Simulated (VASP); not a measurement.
Output of a VASP run:

### OSZICAR
```
       N       E                     dE             d eps       ncg     rms          rms(c)
DAV:   1     0.352738078326E+03    0.35274E+03   -0.30830E+04  1064   0.120E+03
DAV:   2    -0.562609939489E+02   -0.40900E+03   -0.39281E+03  1272   0.243E+02
DAV:   3    -0.785215418551E+02   -0.22261E+02   -0.21835E+02  1240   0.544E+01
DAV:   4    -0.790625201541E+02   -0.54098E+00   -0.53714E+00  1248   0.840E+00
DAV:   5    -0.790794582686E+02   -0.16938E-01   -0.16918E-01  1264   0.132E+00    0.233E+01
DAV:   6    -0.760875152734E+02    0.29919E+01   -0.23535E+01  1224   0.261E+01    0.929E+00
DAV:   7    -0.755087660120E+02    0.57875E+00   -0.36027E+00  1160   0.108E+01    0.529E+00
DAV:   8    -0.753916737831E+02    0.11709E+00   -0.36159E-01  1232   0.219E+00    0.125E+00
DAV:   9    -0.753702815910E+02    0.21392E-01   -0.62541E-02  1192   0.146E+00    0.337E-01
DAV:  10    -0.753705557390E+02   -0.27415E-03   -0.57943E-03  1200   0.303E-01    0.101E-01
DAV:  11    -0.753705608426E+02   -0.51036E-05   -0.71971E-04  1248   0.130E-01    0.242E-02
DAV:  12    -0.753705455677E+02    0.15275E-04   -0.10707E-04  1200   0.556E-02    0.568E-03
DAV:  13    -0.753705460012E+02   -0.43350E-06   -0.91212E-06  1168   0.103E-02
   1 F= -.75370546E+02 E0= -.75370546E+02  d E =-.753705E+02
       N       E                     dE             d eps       ncg     rms          rms(c)
DAV:   1    -0.753808708109E+02   -0.10325E-01   -0.19430E-01  1072   0.239E+00    0.665E-01
DAV:   2    -0.753715105738E+02    0.93602E-02   -0.48059E-02  1072   0.135E+00    0.241E-01
DAV:   3    -0.753705918508E+02    0.91872E-03   -0.31758E-03  1168   0.327E-01    0.115E-01
DAV:   4    -0.753703849599E+02    0.20689E-03   -0.18631E-03  1088   0.132E-01    0.414E-02
DAV:   5    -0.753703362280E+02    0.48732E-04   -0.29457E-04  1104   0.927E-02    0.276E-02
DAV:   6    -0.753703406885E+02   -0.44605E-05   -0.22624E-05  1208   0.215E-02    0.738E-03
DAV:   7    -0.753703416113E+02   -0.92285E-06   -0.10645E-06   664   0.528E-03
   2 F= -.75370342E+02 E0= -.75370342E+02  d E =0.204390E-03
       N       E                     dE             d eps       ncg     rms          rms(c)
DAV:   1    -0.753741150487E+02   -0.37744E-02   -0.57727E-02  1072   0.130E+00    0.361E-01
DAV:   2    -0.753713191605E+02    0.27959E-02   -0.14326E-02  1072   0.739E-01    0.135E-01
DAV:   3    -0.753710393132E+02    0.27985E-03   -0.95213E-04  1168   0.178E-01    0.656E-02
DAV:   4    -0.753709640904E+02    0.75223E-04   -0.56917E-04  1096   0.732E-02    0.229E-02
DAV:   5    -0.753709495641E+02    0.14526E-04   -0.96015E-05  1096   0.527E-02    0.155E-02
DAV:   6    -0.753709498936E+02   -0.32957E-06   -0.74495E-06  1064   0.125E-02
   3 F= -.75370950E+02 E0= -.75370950E+02  d E =-.403892E-03
```

### OUTCAR
```
------------------------ aborting loop because EDIFF is reached ----------------------------------------
  FORCE on cell =-STRESS in cart. coord.  units (eV):
  Direction    XX          YY          ZZ          XY          YZ          ZX
  --------------------------------------------------------------------------------------
  Total        0.0617995      0.0617995      0.0617995      0.0000000     -0.0000000     -0.0000000
  in kB        0.4625183      0.4625183      0.4625183      0.0000000     -0.0000000     -0.0000000
  external PRESSURE =       0.4625183 kB  Pullay stress =       0.0000000 kB
  volume of cell :      214.08
      direct lattice vectors                 reciprocal lattice vectors
     5.982125590 -0.000000000  0.000000000     0.167164662  0.000000000  0.000000000
    -0.000000000  5.982125590  0.000000000     0.000000000  0.167164662  0.000000000
     0.000000000  0.000000000  5.982125590     0.000000000  0.000000000  0.167164662
  FREE ENERGIE OF THE ION-ELECTRON SYSTEM (eV)
  ---------------------------------------------------
  free  energy   TOTEN  =       -75.3709498936 eV

  energy  without entropy=      -75.3709498936  energy(sigma->0) =      -75.37094989

 reached required accuracy - stopping structural energy minimisation
```
(Selected blocks of OUTCAR.)

File POSCAR:
```
PtAs2
1
    5.9859815010    -0.0000000000     0.0000000000
   -0.0000000000     5.9859815010     0.0000000000
    0.0000000000    -0.0000000000     5.9859815010
As Pt
8 4
Direct
  0.6169106146   0.8830893854   0.1169106146
  0.1169106146   0.6169106146   0.8830893854
  0.6169106146   0.6169106146   0.6169106146
  0.3830893854   0.3830893854   0.3830893854
  0.8830893854   0.1169106146   0.6169106146
  0.8830893854   0.3830893854   0.1169106146
  0.1169106146   0.8830893854   0.3830893854
  0.3830893854   0.1169106146   0.8830893854
  0.0000000000   0.5000000000   0.5000000000
  0.5000000000   0.0000000000   0.5000000000
  0.0000000000   0.0000000000   0.0000000000
  0.5000000000   0.5000000000   0.0000000000
```

Task: Reconstruct the remaining input files.

Result: This is not unique; one that fits is the input of the run itself, PBEsol GGA, plane waves, VASP's PBE PAW potentials (set 64).

### INCAR
```
# general
SYSTEM  = PtAs2
PREC    = Accurate
ENCUT   = 400   # plane-wave cut-off (eV)
LREAL   = .False.   # projection in real space or not
LASPH   = .True.

# electronic loop
EDIFF   = 1E-6   # SCF stop (eV)
NELM    = 100   # most electronic steps
ALGO    = Normal
LMAXMIX = 6   # l cut-off of mixed one-centre charges

# smearing
ISMEAR  = 0   # Gaussian
SIGMA   = 0.05

# functional
GGA     = PS

# ions
IBRION  = 2   # conjugate gradients
NSW     = 60   # most ionic steps
ISIF    = 3
EDIFFG  = -0.02   # ionic stop

# output
LWAVE   = .False.
LCHARG  = .False.
```

### KPOINTS
```
Automatic mesh
0
G
4 4 4
```

POTCAR, in this order: As Pt (PBE.64 set). Program: vasp_std.

The compound is PtAs2 in the pyrite structure. This run relaxes it. Symmetry was kept, so distortions that lower it aren't found. The start is the result of an earlier pass.
